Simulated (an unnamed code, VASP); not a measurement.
## PtC: VASP beside the unnamed code

Aim: how closely do two programs agree when they are given the same cell, functional and k mesh? The cell is generated by rule, not measured, and may not be a known phase. The cell is taken from a series of runs on this material, whose earlier steps may have relaxed, scaled, displaced or heated it; both programs get it as it stands.

Method: plane waves, with VASP 6.6.1 beside it; single point at LDA, in the unnamed code.

The structure was built from a prototype and need not be the compound's stable phase.

**1. The starting structure**

It takes space group Pmn2_1 (No. 31, orthorhombic). The conventional cell has a = 3.159 Å, b = 5.471 Å, c = 5.778 Å, α = 90.00°, β = 90.00°, γ = 90.00°. Nearest to Pt lie 4 C at 1.99 to 2.05 Å. Nearest to Pt lie 4 C at 1.99 to 2.11 Å. Nearest to C lie 4 Pt at 1.99 to 2.05 Å. Nearest to C lie 4 Pt at 2.00 to 2.11 Å. Farther neighbours are not listed.

As a file:

```cif
data_structure
_symmetry_space_group_name_H-M 'P 1'
_symmetry_Int_Tables_number 1
_cell_length_a 3.1587
_cell_length_b 5.4710
_cell_length_c 5.7777
_cell_angle_alpha 90.000
_cell_angle_beta 90.000
_cell_angle_gamma 90.000
_cell_volume 99.85
loop_
_atom_site_label
_atom_site_type_symbol
_atom_site_fract_x
_atom_site_fract_y
_atom_site_fract_z
_atom_site_occupancy
Pt1 Pt 0.00000 0.32401 0.99894 1
Pt2 Pt 0.50000 0.84265 0.01584 1
Pt3 Pt 0.50000 0.17599 0.49894 1
Pt4 Pt 0.00000 0.65735 0.51584 1
C5 C 0.00000 0.33679 0.35416 1
C6 C 0.50000 0.82988 0.38107 1
C7 C 0.50000 0.16321 0.85416 1
C8 C 0.00000 0.67012 0.88107 1
```

**2. The unnamed code: single point, LDA**

The unnamed code runs on its default PAW (the set named soft_2) files.

With cell and atoms fixed, the geometry can't cause a difference; cores, projectors, grids and the points listed under the comparison can.

Input file input.yaml:

```yaml
crystal:
  lattice:
    - [3.1586945863, 0.0, 0.0]
    - [0.0, 5.471019509, 0.0]
    - [0.0, 0.0, 5.7777226681]
  atoms:
    - { symbol: Pt, position: [0.0, 0.3240146843, -0.0010633819] }
    - { symbol: Pt, position: [0.5, 0.8426519824, 0.0158377305] }
    - { symbol: Pt, position: [0.5, 0.1759853157, 0.4989366181] }
    - { symbol: Pt, position: [0.0, 0.6573480176, 0.5158377305] }
    - { symbol: C, position: [0.0, 0.3367909164, 0.3541591911] }
    - { symbol: C, position: [0.5, 0.8298757503, 0.3810664603] }
    - { symbol: C, position: [0.5, 0.1632090836, 0.8541591911] }
    - { symbol: C, position: [0.0, 0.6701242497, 0.8810664603] }
kpoints:
  mp_grid: { grid: [10, 6, 6] }
hamiltonian:
  xc: lda
scf:
  occupations: { method: methfessel_paxton, width: 0.15 }
output:
  forces: true
  stress: true
  eigenvalues: true
```

On the command line:

```console
> dft run input.yaml --threads 4 --pin off --max-ram 7168MiB --backend cpu --events-out ev --progress --plain --runs-dir out
```

Numbers of over 12 decimals in the logs are rounded to 6 here.

What it wrote:

```text
Engine: dft, aarch64-unknown-linux-gnu
Pseudopotentials: kind: paw
Pseudopotential: Pt, paw, valence charge 18, recommended cutoff 420 eV (normal), Pt.paw
Pseudopotential: C, paw, valence charge 4, recommended cutoff 420 eV (normal), C.paw
Functional definition: SPW92
  exchange = slater_x
  correlation = pw_c
Crystal: 8 atoms, lattice volume = 99.846 Å³
Basis set: ecut = 420 eV, 1927 PW (Γ)
Bands: 53, of which v1, the nominal top of the filled ones, is band 44 counted from 1 (43 counted from 0)
Symmetry: 4 space group operations
Space group: Pmn21 (ITA 31), of the structure as read, at distance tolerance 4.6e-5 Å
k-points: 96 of 360 (time reversal used)
Non-local potential: Pt, projectors of the file, l = 0: 3, l = 1: 2, l = 2: 2, l = 3: 1
Non-local potential: C, projectors of the file, l = 0: 2, l = 1: 2, l = 2: 1
PAW form: soft (Blöchl's): semilocal exchange-correlation on the pseudo side does not see the compensation charge
PAW frozen core: Pt, regenerated for the run's functional, and the local potential with it (the file was generated under x = pbe(κ = 0.804, μ = 0.219515), c = pbe(β = 0.066725))
PAW frozen core: C, regenerated for the run's functional, and the local potential with it (the file was generated under x = pbe(κ = 0.804, μ = 0.219515), c = pbe(β = 0.066725))
PAW one-centre angular grid: Pt, 590 points (default); XC on 64 Gauss nodes
PAW one-centre angular grid: C, 110 points (default); XC on 64 Gauss nodes
Initial density: superposition of atomic densities (neutral atoms: chi_scale 0, normalization atom), corrected by the library's trained network
Initial wavefunctions: pseudopotential atomic-orbital guess
Functional: x = slater, c = lda
SCF iter   1: F=—  HF=-49944.355522 eV  |F-HF|=—  |Δ(HF+E_count)|=         —  Δρ=1.12e-2  dr2=1.04e-1  ethr=1.77e-3  ⟨swp⟩=5.8  Hψ=18319  notcnv=0
preconditioner: auto → Kerker (q_TF=auto, 2.671 Å⁻¹)  [metal: Δε(μ)=0.020 eV  Ē_g=8.524 eV  σ=0.150 eV  W_gap=0.11  n_scr=38 (ndim 8)  ℏωp=27.8 eV  f_vac=0.001  D(μ)=2.62/eV (n_scr^D=12)]
SCF iter   2: F=—  HF=-49944.332659 eV  |F-HF|=—  |Δ(HF+E_count)|=   2.29e-2  S|Δr|=    0.00e0  Δρ=5.72e-3  dr2=2.81e-2  ethr=1.18e-4  ⟨swp⟩=1.1  Hψ=6042  notcnv=0
SCF iter   3: F=—  HF=-49944.324821 eV  |F-HF|=—  |Δ(HF+E_count)|=   7.84e-3  S|Δr|=    0.00e0  Δρ=9.52e-4  dr2=1.26e-3  ethr=3.19e-5  ⟨swp⟩=2.0  Hψ=7248  notcnv=0
SCF iter   4: F=—  HF=-49944.324531 eV  |F-HF|=—  |Δ(HF+E_count)|=   2.90e-4  S|Δr|=    0.00e0  Δρ=2.34e-4  dr2=7.28e-5  ethr=1.43e-6  ⟨swp⟩=2.2  Hψ=7257  notcnv=0
SCF iter   5: F=—  HF=-49944.324520 eV  |F-HF|=—  |Δ(HF+E_count)|=   1.09e-5  S|Δr|=    0.00e0  Δρ=5.48e-5  dr2=3.78e-6  ethr=8.27e-8  ⟨swp⟩=2.5  Hψ=7480  notcnv=0
SCF iter   6: F=—  HF=-49944.324520 eV  |F-HF|=—  |Δ(HF+E_count)|=   2.59e-7  S|Δr|=    0.00e0  Δρ=1.57e-5  dr2=3.04e-7  ethr=4.29e-9  ⟨swp⟩=2.4  Hψ=7561  notcnv=0
SCF iter   7: F=-49944.324520 eV  HF=-49944.324520 eV  |F-HF|=1.00e-8  |Δ(HF+E_count)|=   5.13e-8  S|Δr|=    0.00e0  Δρ=4.21e-6  dr2=2.62e-8  ethr=1.14e-10  ⟨swp⟩=8.9  Hψ=18518  notcnv=0
SCF 1 converged in 7 iterations: F = -49944.324520 eV  dr2 = 2.62e-8
  greatest PAW one-centre occupation: 1.000 electrons in one spin orbital (limit 2), on the Pt atom at site 2 (counted from 0), in its partial waves of l = 0
SCF converged after 7 iterations
Stability not checked: this state was not tested for a lower state beside it, because cold or Methfessel-Paxton smearing, or corrected tetrahedra, fill the levels in a way that the test cannot read (fill_not_monotonic; see scf.lower_state_search)
Free energy (F): -49944.324520 eV
Harris-Foulkes:  -49944.324520 eV  (|F-HF|=1.00e-8)
Internal energy: -49944.326520 eV  (E = F + TS)
E sigma→0 (E₀):  -49944.325020 eV
Entropy (-TS):   0.002000 eV (0.250 meV/atom)
Fermi energy:    16.988053 eV
--- Per-component energies (eV) ---
  E_band       = -943.138269
  E_kinetic    = 2896.780065
  E_local      = -8066.120136  (includes V_loc(G=0)·N_el)
  E_nonlocal   = 934.481636
  E_hartree    = 2972.736349
  E_xc         = -1230.456423
  E_vxc        = -1445.591291  (∫ρ·V_xc dr)
  E_paw        = -37074.477033  (= ΣΔE_a)
  E_vpaw       = -1208.164329  (= ΣTr[D̂ρ^β])
  E_aug_tail   = 0.000785  (compensation charges beyond the density's cutoff)
  E_ewald      = -10379.378569
  E_core_change = 2.106808  (= ΣΔE_core)
  E_smearing   = 0.002000  (= −TS)
  E_closure    = 0.000000  (closes the sum)
  Σ components = -49944.324520   (vs F -49944.324520, Δ=0.00e0)
--- Forces (eV/Å), atoms counted from 1 ---
  atom   1  Pt     0.00000000     0.01824163    -0.09139847
  atom   2  Pt     0.00000000     0.08507707    -0.00066052
  atom   3  Pt     0.00000000    -0.01824163    -0.09139847
  atom   4  Pt     0.00000000    -0.08507707    -0.00066052
  atom   5  C     -0.00000000     0.06242725     0.03624702
  atom   6  C      0.00000000     0.00059926     0.05577680
  atom   7  C      0.00000000    -0.06242725     0.03624702
  atom   8  C      0.00000000    -0.00059926     0.05577680
  max |Σ_I F_I| component: 7.04e-5 eV/Å
--- Stress (GPa, compression-positive) ---
       -0.448340       0.000000       0.000000
        0.000000       0.272979       0.000000
        0.000000       0.000000      -1.309916
  P = ⅓ Tr σ = -0.4951 GPa (-4.951 kbar)
--- Band table (eV; the first three rows and the last of 96) ---
  k-point 0: bands = [... 40 lower, 14.4599, 14.6052, 15.2855, 15.8831, 16.9752, 18.8433, 19.7343, 19.7529, ... 5 higher]
  k-point 1: bands = [... 40 lower, 14.6013, 14.7096, 15.1853, 16.1697, 17.2356, 18.6781, 19.5965, 19.8503, ... 5 higher]
  k-point 2: bands = [... 40 lower, 14.6622, 14.9164, 16.0774, 16.7762, 17.8801, 18.1699, 18.9418, 19.3923, ... 5 higher]
  k-point 95: bands = [... 40 lower, 14.7753, 14.7753, 14.7876, 14.7876, 17.3528, 17.3528, 17.5057, 17.5057, ... 5 higher]
```

Wall time 18 s (4 threads of Arm Neoverse N1, shared host); peak memory 0.6 GiB.

The run ends at a pressure of -0.50 GPa, with forces up to 0.093 eV/Å.

**3. VASP: single point, LDA**

The same cell, functional (in two slightly different forms), mesh and smearing now go to VASP, with its own data sets and cutoff.

Lines of VASP's logs that name or quote its potential files are left out.

Input file INCAR:

```
SYSTEM = PtC
PREC = Accurate
ENCUT = 600
EDIFF = 1E-06
NELM = 120
ISMEAR = 1
SIGMA = 0.15
LREAL = .FALSE.
ALGO = Normal
GGA = PW92
NBANDS = 36
LASPH = .TRUE.
LORBIT = 11
LWAVE = .FALSE.
LCHARG = .FALSE.
ISIF = 2
GGA_COMPAT = .FALSE.
KPAR = 2
```

Input file POSCAR:

```
PtC
1.0
    3.1586945863      0.0000000000      0.0000000000
    0.0000000000      5.4710195090      0.0000000000
    0.0000000000      0.0000000000      5.7777226681
Pt C
4 4
Direct
    0.0000000000      0.3240146843      0.9989366181
    0.5000000000      0.8426519824      0.0158377305
    0.5000000000      0.1759853157      0.4989366181
    0.0000000000      0.6573480176      0.5158377305
    0.0000000000      0.3367909164      0.3541591911
    0.5000000000      0.8298757503      0.3810664603
    0.5000000000      0.1632090836      0.8541591911
    0.0000000000      0.6701242497      0.8810664603
```

Input file KPOINTS:

```
Automatic mesh
0
Gamma
10 6 6
0 0 0
```

Potentials, in the order of the species: Pt and C (LDA family, release 64).

On the command line:

```console
> mpirun -np 2 vasp_std
```

What it wrote:

```text
[banner, memory and clock lines left out]
running    2 mpi-ranks, on    1 nodes
 distrk:  each k-point on    1 cores,    2 groups
 distr:  one band on    1 cores,    1 groups

 POSCAR found type information on POSCAR PtC
 POSCAR found :  2 types and       8 ions
|                                                                             |
|               ----> ADVICE to this user running VASP <----                  |
|                                                                             |
|     You enforced a specific xc type in the INCAR file but a different       |
|     [... a line on the potential file left out ...]
|     I HOPE YOU KNOW WHAT YOU ARE DOING!                                     |
|                                                                             |

 LDA part: xc-table for (Slater(with rela. corr.)+PW92), standard interpolation
 POSCAR, INCAR and KPOINTS ok, starting setup
 FFT: planning ... GRIDC
 FFT: planning ... GRID_SOFT
 FFT: planning ... GRID
 WAVECAR not read
 entering main loop
       N       E                     dE             d eps       ncg     rms          rms(c)
DAV:   1     0.345088836387E+03    0.34509E+03   -0.31119E+04  6912   0.167E+03
DAV:   2    -0.493460178759E+02   -0.39443E+03   -0.37955E+03  7928   0.335E+02
DAV:   3    -0.714069151608E+02   -0.22061E+02   -0.21475E+02  7944   0.739E+01
DAV:   4    -0.719594943333E+02   -0.55258E+00   -0.54913E+00  8216   0.123E+01
DAV:   5    -0.719696074845E+02   -0.10113E-01   -0.10107E-01  8132   0.164E+00    0.467E+01
DAV:   6    -0.639825596404E+02    0.79870E+01   -0.50455E+01  7992   0.436E+01    0.178E+01
DAV:   7    -0.630103443826E+02    0.97222E+00   -0.77523E+00  7172   0.190E+01    0.116E+01
DAV:   8    -0.629530121979E+02    0.57332E-01   -0.14094E+00  7312   0.791E+00    0.431E+00
DAV:   9    -0.628524238530E+02    0.10059E+00   -0.50383E-01  7352   0.558E+00    0.125E+00
DAV:  10    -0.628413044044E+02    0.11119E-01   -0.57926E-02  7376   0.158E+00    0.387E-01
DAV:  11    -0.628414567804E+02   -0.15238E-03   -0.46914E-03  7920   0.375E-01    0.279E-01
DAV:  12    -0.628414707991E+02   -0.14019E-04   -0.50195E-04  7624   0.168E-01    0.121E-01
DAV:  13    -0.628414125585E+02    0.58241E-04   -0.22612E-04  7732   0.115E-01    0.157E-02
DAV:  14    -0.628414127647E+02   -0.20625E-06   -0.15438E-05  7860   0.229E-02    0.544E-03
DAV:  15    -0.628414124214E+02    0.34335E-06   -0.81424E-07  3824   0.531E-03
   1 F= -.62841412E+02 E0= -.62842063E+02  d E =0.195210E-02
```

Parts of OUTCAR (step 3):

```text
ion  position               nearest neighbor table
   1  0.000  0.324  0.999-   7 1.99   7 1.99   8 2.01   5 2.05   2 3.07   2 3.07   2 3.25   2 3.25
                             4 3.33   3 3.39   3 3.39   3 3.39   3 3.39
   2  0.500  0.843  0.016-   7 1.99   8 2.00   8 2.00   6 2.11   1 3.07   1 3.07   1 3.25   1 3.25
                             3 3.33   4 3.44   4 3.44   4 3.44   4 3.44
   3  0.500  0.176  0.499-   5 1.99   5 1.99   6 2.01   7 2.05   4 3.07   4 3.07   4 3.25   4 3.25
                             2 3.33   1 3.39   1 3.39   1 3.39   1 3.39
   4  0.000  0.657  0.516-   5 1.99   6 2.00   6 2.00   8 2.11   3 3.07   3 3.07   3 3.25   3 3.25
                             1 3.33   2 3.44   2 3.44   2 3.44   2 3.44
   5  0.000  0.337  0.354-   4 1.99   3 1.99   3 1.99   1 2.05
   6  0.500  0.830  0.381-   4 2.00   4 2.00   3 2.01   2 2.11
   7  0.500  0.163  0.854-   2 1.99   1 1.99   1 1.99   3 2.05
   8  0.000  0.670  0.881-   2 2.00   2 2.00   1 2.01   4 2.11

  LATTYP: Found a simple orthorhombic cell.
 ALAT       =     3.1586945863
 B/A-ratio  =     1.7320508075
 C/A-ratio  =     1.8291488810

 Subroutine GETGRP returns: Found  4 space group operations
 (whereof  2 operations were pure point group operations)

The static configuration has the point symmetry C_1h.
 The point group associated with its full space group is C_2v.

 Found     96 irreducible k-points:

   k-points           NKPTS =     96   k-points in BZ     NKDIM =     96   number of bands    NBANDS=     36

   dimension x,y,z NGX =    28 NGY =   48 NGZ =   48
   dimension x,y,z NGXF=    56 NGYF=   96 NGZF=   96

   ENCUT  =  600.0 eV  44.10 Ry    6.64 a.u.   6.31 10.93 11.54*2*pi/ulx,y,z

   NELECT =      56.0000    total number of electrons

 k-points in reciprocal lattice and weights: Automatic mesh
   0.00000000  0.00000000  0.00000000       0.003
   0.10000000  0.00000000  0.00000000       0.006
   0.20000000  0.00000000  0.00000000       0.006
   0.30000000  0.00000000  0.00000000       0.006
   0.40000000  0.00000000  0.00000000       0.006
   0.50000000  0.00000000  0.00000000       0.003
   0.00000000  0.16666667  0.00000000       0.006
   0.10000000  0.16666667  0.00000000       0.011
   0.20000000  0.16666667  0.00000000       0.011
[...]
0.40000000  0.50000000  0.50000000       0.006
   0.50000000  0.50000000  0.50000000       0.003

 average (electrostatic) potential at core
       1 -66.6395       2 -66.5281       3 -66.6395       4 -66.5281       5 -51.5996
       6 -51.4129       7 -51.5996       8 -51.4129

 E-fermi :   9.0769

 k-point     1 :       0.0000    0.0000    0.0000
  band No.  band energies     occupation
    ...
     25       6.5527      2.00000
     26       6.6877      2.00000
     27       7.3708      2.00000
     28       7.9757      2.00000
     29       9.0576      1.21606
     30      10.9312     -0.00000
     31      11.8117     -0.00000
     32      11.8489     -0.00000
     33      11.9322     -0.00000
     34      12.1607      0.00000
    ...

 k-point     2 :       0.1000    0.0000    0.0000
  band No.  band energies     occupation
    ...
     24       6.3453      2.00000
     25       6.4954      2.00000
     26       7.0387      2.00000
     27       7.2675      2.00000
     28       8.0608      2.00000
     29       9.3069     -0.05229
     30      10.6971     -0.00000
     31      11.5270     -0.00000
     32      11.7842     -0.00000
     33      12.0438     -0.00000
    ...

 k-point     3 :       0.2000    0.0000    0.0000
  band No.  band energies     occupation
    ...
     24       6.0042      2.00000
     25       6.4182      2.00000
     26       6.9812      2.00000
     27       8.3277      2.00000
     28       8.4790      2.00000
     29       9.5812     -0.00002
     30      10.1640     -0.00000
     31      10.7921     -0.00000
     32      11.3184     -0.00000
     33      11.5853     -0.00000
    ...

  Total        0.2948783      0.7218590     -0.3513757      0.0000000      0.0000000      0.0000000
  in kB        4.7317395     11.5832484     -5.6383197      0.0000000      0.0000000      0.0000000
  external PRESSURE =       3.5588894 kB  Pullay stress =       0.0000000 kB

  energy-cutoff  :      600.00
  volume of cell :       99.85
      direct lattice vectors                 reciprocal lattice vectors
     3.158694586  0.000000000  0.000000000     0.316586480  0.000000000  0.000000000
     0.000000000  5.471019509  0.000000000     0.000000000  0.182781289  0.000000000
     0.000000000  0.000000000  5.777722668     0.000000000  0.000000000  0.173078574

 POSITION                                       TOTAL-FORCE (eV/Angst)
 -----------------------------------------------------------------------------------
      0.00000      1.77269      5.77158         0.000000      0.028409     -0.061612
      1.57935      4.61017      0.09151         0.000000      0.078956      0.046088
      1.57935      0.96282      2.88272         0.000000     -0.028409     -0.061612
      0.00000      3.59636      2.98037         0.000000     -0.078956      0.046088
      0.00000      1.84259      2.04623         0.000000      0.059215     -0.007082
      1.57935      4.54027      2.20170         0.000000      0.007612      0.022605
      1.57935      0.89292      4.93509         0.000000     -0.059215     -0.007082
      0.00000      3.66626      5.09056         0.000000     -0.007612      0.022605
 -----------------------------------------------------------------------------------
    total drift:                                0.000000      0.000000      0.001024

  FREE ENERGIE OF THE ION-ELECTRON SYSTEM (eV)
  ---------------------------------------------------
  free  energy   TOTEN  =       -62.8414124214 eV

  energy  without entropy=      -62.8433645171  energy(sigma->0) =      -62.84206312

 total charge
# of ion       s       p       d       tot
------------------------------------------
    1        0.815   0.799   8.101   9.716
    2        0.807   0.780   8.096   9.683
    3        0.815   0.799   8.101   9.716
    4        0.807   0.780   8.096   9.683
    5        0.880   1.437   0.000   2.316
    6        0.872   1.424   0.000   2.296
    7        0.880   1.437   0.000   2.316
    8        0.872   1.424   0.000   2.296
--------------------------------------------------
tot          6.748   8.878  32.395  48.021

[... 3 further parts left out ...]
```

The run ends at a pressure of 0.36 GPa, with forces up to 0.091 eV/Å.

**4. Differences**

Known differences besides the potentials themselves: the data sets differ in valence electrons: 88 a cell in the unnamed code, 56 in VASP; the data sets hold 88 valence electrons in the unnamed code (default PAW (the set named soft_2) files) and 56 in VASP; the cutoff is 420 eV in the unnamed code and 600 eV in VASP; VASP's log shows a relativistic correction to its local exchange, the unnamed code's none. Total energies have different zeros and are not compared.

The two programs side by side:

```
      quantity  unnamed  VASP  difference
pressure (GPa)   -0.50  0.36       -0.85
```

Forces (eV/Å; atoms numbered as in POSCAR):

```
atom        unnamed x, y, z           VASP x, y, z
 Pt1   0.000, 0.018, -0.091   0.000, 0.028, -0.062
 Pt2   0.000, 0.085, -0.001    0.000, 0.079, 0.046
 Pt3  0.000, -0.018, -0.091  0.000, -0.028, -0.062
 Pt4  0.000, -0.085, -0.001   0.000, -0.079, 0.046
  C5    0.000, 0.062, 0.036   0.000, 0.059, -0.007
  C6    0.000, 0.001, 0.056    0.000, 0.008, 0.023
  C7   0.000, -0.062, 0.036  0.000, -0.059, -0.007
  C8   0.000, -0.001, 0.056   0.000, -0.008, 0.023
```

The forces differ by 23 meV/Å r.m.s., which is 60.5 % of the r.m.s. force of 0.04 eV/Å (both taken over all components).

**5. Further runs**

Further runs change the set-up of one program: the unnamed code's method, potentials or start, or VASP's data sets, cutoff or form of LDA. The table gives the unnamed code less VASP for each quantity, since a change that brings one quantity closer may part another.

```
                                   run  r.m.s. force difference (meV/Å)  pressure (GPa)
                              as above                               23           -0.85
VASP with the data sets Pt_sv_GW and C                              9.1          -0.062
```

(Continued in part 2 of 2.)

[Lines on the potential files, build, host, timing and source positions are cut from VASP's logs without a mark.]

[Logs are printed without paths, hosts, clocks, repeated set-up lines and the standing remarks that a program may print on its own settings, such as how far it seeks lower states.]

[Hosts, paths, dates, database ids (printed as entryN), source tags and the programs' standing remarks are cut or masked in the printed files.]
